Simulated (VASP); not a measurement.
Calculation: optB88-vdW, VASP's PBE PAW potentials (set 64) (plane waves; VASP 6.6.1).

The input files of a VASP run:

POSCAR:
```
TlBr
1
    4.0295075199     0.0000000000     0.0000000000
    0.0000000000     4.0295075199     0.0000000000
    0.0000000000     0.0000000000     4.0295075199
Tl Br
1 1
Direct
  0.0000000000   0.0000000000   0.0000000000
  0.5000000000   0.5000000000   0.5000000000
```

File KPOINTS:
```
K-points
0
gamma
7 7 7
```

### INCAR
```
# general
SYSTEM    =  TlBr
PREC      =  Accurate
ENCUT     =  520
LREAL     =  .FALSE.
LASPH     =  .TRUE.

# electronic loop
EDIFF     =  1E-7
NELM      =  100
ALGO      =  Normal
LMAXMIX   =  4

# smearing
ISMEAR    =  0
SIGMA     =  0.05

# functional
GGA       =  BO
LUSE_VDW  =  .TRUE.
AGGAC     =  0.0
PARAM1    =  0.1833333333
PARAM2    =  0.22

# ions
ISIF      =  2

# output
LWAVE     =  .FALSE.
LCHARG    =  .FALSE.
```

POTCAR, in this order: Tl_d Br (PBE.64 set). Program: vasp_std.

The run wrote:

File OSZICAR:
```
       N       E                     dE             d eps       ncg     rms          rms(c)
DAV:   1     0.106867513678E+03    0.10687E+03   -0.99723E+03   568   0.124E+03
DAV:   2     0.312197618526E+01   -0.10375E+03   -0.10137E+03   710   0.253E+02
DAV:   3    -0.113289541309E+01   -0.42549E+01   -0.42506E+01   614   0.454E+01
DAV:   4    -0.115756333901E+01   -0.24668E-01   -0.24667E-01   650   0.432E+00
DAV:   5    -0.115780285947E+01   -0.23952E-03   -0.23952E-03   680   0.418E-01    0.256E+00
DAV:   6    -0.871884663247E+00    0.28592E+00   -0.53139E-01   656   0.395E+00    0.144E+00
DAV:   7    -0.846472003503E+00    0.25413E-01   -0.16167E-01   578   0.196E+00    0.820E-01
DAV:   8    -0.847803355050E+00   -0.13314E-02   -0.20549E-02   590   0.106E+00    0.127E-01
DAV:   9    -0.847515576151E+00    0.28778E-03   -0.18394E-03   674   0.251E-01    0.749E-02
DAV:  10    -0.847692819125E+00   -0.17724E-03   -0.51040E-04   578   0.144E-01    0.239E-02
DAV:  11    -0.847690378582E+00    0.24405E-05   -0.49222E-05   626   0.513E-02    0.625E-03
DAV:  12    -0.847691618921E+00   -0.12403E-05   -0.35756E-06   602   0.147E-02    0.217E-03
DAV:  13    -0.847691802266E+00   -0.18335E-06   -0.26959E-07   614   0.448E-03    0.487E-04
DAV:  14    -0.847691856197E+00   -0.53931E-07   -0.13710E-08   334   0.957E-04
   1 F= -.84769186E+00 E0= -.84769186E+00  d E =-.232748E-12
```

File OUTCAR:
```
------------------------ aborting loop because EDIFF is reached ----------------------------------------
  FORCE on cell =-STRESS in cart. coord.  units (eV):
  Direction    XX          YY          ZZ          XY          YZ          ZX
  --------------------------------------------------------------------------------------
  Total       -0.2728052     -0.2728052     -0.2728052      0.0000000     -0.0000000      0.0000000
  in kB       -6.6804735     -6.6804735     -6.6804735      0.0000000     -0.0000000      0.0000000
  external PRESSURE =      -6.6804735 kB  Pullay stress =       0.0000000 kB
  volume of cell :       65.43
      direct lattice vectors                 reciprocal lattice vectors
     4.029507520  0.000000000  0.000000000     0.248169285  0.000000000  0.000000000
     0.000000000  4.029507520  0.000000000     0.000000000  0.248169285  0.000000000
     0.000000000  0.000000000  4.029507520     0.000000000  0.000000000  0.248169285
  FREE ENERGIE OF THE ION-ELECTRON SYSTEM (eV)
  ---------------------------------------------------
  free  energy   TOTEN  =        -0.8476918562 eV

  energy  without entropy=       -0.8476918562  energy(sigma->0) =       -0.84769186
```
(Selected blocks of OUTCAR.)

**OUTCAR**
```
 val. band max:        1.6517225172   @ k =   0.4286   0.0000   0.0000

 cond. band min:       4.0129417126   @ k =   0.4286   0.0000   0.0000


 Fermi energy:         1.8834268167

 k-point     1 :       0.0000    0.0000    0.0000
  band No.  band energies     occupation
      1     -11.7050      2.00000
      2      -8.2209      2.00000
      3      -8.2209      2.00000
      4      -8.0626      2.00000
      5      -8.0626      2.00000
      6      -8.0626      2.00000
      7      -2.8380      2.00000
      8       0.6976      2.00000
      9       0.6976      2.00000
     10       0.6976      2.00000
     11       8.8166      0.00000
     12       8.8166      0.00000
     13       8.8166      0.00000
     14       9.0429      0.00000

 k-point     2 :       0.1429    0.0000    0.0000
  band No.  band energies     occupation
      1     -11.6678      2.00000
      2      -8.2192      2.00000
      3      -8.1984      2.00000
      4      -8.0725      2.00000
      5      -8.0725      2.00000
      6      -8.0617      2.00000
      7      -2.9725      2.00000
      8       0.7775      2.00000
      9       0.7775      2.00000
     10       0.7816      2.00000
     11       7.2700      0.00000
     12       8.5705      0.00000
     13       8.5705      0.00000
     14       9.1702      0.00000

 k-point     3 :       0.2857    0.0000    0.0000
  band No.  band energies     occupation
      1     -11.5813      2.00000
      2      -8.2156      2.00000
      3      -8.1490      2.00000
      4      -8.0946      2.00000
      5      -8.0946      2.00000
      6      -8.0597      2.00000
      7      -3.2765      2.00000
      8       0.9686      2.00000
      9       0.9686      2.00000
     10       1.1106      2.00000
     11       5.4149      0.00000
     12       8.0194      0.00000
     13       8.0194      0.00000
     14       9.5288      0.00000

 k-point     4 :       0.4286    0.0000    0.0000
  band No.  band energies     occupation
...
```

Unless said otherwise, spin-orbit coupling is left out, though it shifts the bands of the heavy elements here.

The compound is TlBr in the CsCl type structure. This cell is one point of a volume scan, at 1.03 of the reference volume.
